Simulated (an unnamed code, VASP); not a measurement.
TcS2 in VASP and in the unnamed code

Contents of INCAR:

```
SYSTEM = TcS2
  PREC = Accurate
  ENCUT = 520
  EDIFF = 1E-6
  ISMEAR = 0
  SIGMA = 0.05
  LREAL = .False.
  LASPH = .True.
  NELM = 60
  ALGO = Fast
  ISIF = 2
  LWAVE = .False.
  LCHARG = .False.
  ISPIN = 2
  MAGMOM = -0.05 0 0
  LORBIT = 11
  LMAXMIX = 4
  LDAU = .True.
  LDAUTYPE = 2
  LDAUL = 2 -1
  LDAUU = 7 0
  LDAUJ = 0 0
  LDAUPRINT = 1
  GGA = CA
```

The input KPOINTS:

```
regular mesh
0
Gamma
  6 6 6
  0 0 0
```

Contents of POSCAR:

```
TcS2
1.0
    1.8329162900      1.0582347200      5.5415962700
   -1.8329162900      1.0582347200      5.5415962700
    0.0000000000     -2.1164694300      5.5415962700
Tc S
1 2
Direct
    0.0000000000      0.0000000000      0.0000000000
    0.2520000000      0.2520000000      0.2520000000
    0.7480000000      0.7480000000      0.7480000000
```

File input.yaml:

```yaml
crystal:
  lattice:
    - [1.83291629, 1.05823472, 5.54159627]
    - [-1.83291629, 1.05823472, 5.54159627]
    - [0.0, -2.11646943, 5.54159627]
  atoms:
    - { symbol: Tc, position: [0.0, 0.0, 0.0], spin: -0.05 }
    - { symbol: S, position: [0.252, 0.252, 0.252] }
    - { symbol: S, position: [0.748, 0.748, 0.748] }
hamiltonian:
  xc: lda
  pseudopotentials: { kind: paw }
  hubbard: { sites: [{ species: Tc, l: d, u_eff: 7.0 }] }
magnetization:
  spin_polarized: true
kpoints:
  mp_grid: { grid: [6, 6, 6] }
scf:
  occupations: { method: gaussian, width: 0.05 }
output:
  forces: true
  stress: true
  eigenvalues: true
  write_density: true
  write_potential: true
  elf: true
  volumetric_format: npy
```

The cell was built by a generator and needn't be a form met in nature.

Alike in both runs: task single point; functional LDA; k mesh 6 × 6 × 6; occupations gaussian, width 0.05 eV; collinear spin, random start; Hubbard terms Tc d U = 7 eV.

```csv
,VASP,unnamed code
version,VASP 6.6.1,unnamed code
potentials or method,"VASP PAW LDA potentials, release 64 (Tc_pv, S)",unnamed-code PAW earlier set
plane-wave cutoff (eV),520,500
valence electrons in the cell,25,27
```

The unnamed code gave:

- gap on the k mesh at the Fermi level (eV): 0.56
- least direct gap on the mesh (eV): 1.02
- pressure (GPa): -4.7
- largest component of the traceless stress (GPa): 1.69
- rms of the force components (eV/Å): 0.217
- net moment per atom (μB): 1.00
- size of the moment on the site where the two differ most (μB): 2.78

Q: Estimate VASP's values.

A: gap on the k mesh at the Fermi level (eV): 0.86; least direct gap on the mesh (eV): 0.89; pressure (GPa): -9.5; largest component of the traceless stress (GPa): 4.68; rms of the force components (eV/Å): 0.340; net moment per atom (μB): 0.33; size of the moment on the site where the two differ most (μB): 1.06.

The net moments differ so much that the two runs ended in different magnetic states, which moves the other rows too. Site moments also hang on the region over which each program counts them. The programs project onto different local orbitals, so the same U acts differently. Atom by atom the forces differ by 0.123 eV/Å (rms over components). The two sets of potentials don't hold the same shells in valence.

Caveats: the magnetic or orbital state may not be the lowest (unnamed code); the PAW data sets come from PBE, with cores solved anew for the run's functional, which leaves a small shift of forces and pressure (unnamed code). A k mesh can miss the band edges. The state reached can hang on the start; a lower one may exist.

Time and hardware:

- unnamed code: 12 s of wall time on 1 thread of an Intel Xeon at 2.3 GHz, started by `dft run input.yaml --threads 1 --pin off --max-ram 3584MiB --backend cpu --events-out ev --progress --plain --runs-dir out`.

Each run was timed once on a shared host, so it is rough. A time includes anything else that the run computed. The unnamed code was a development build. These times show the scale of the cost.
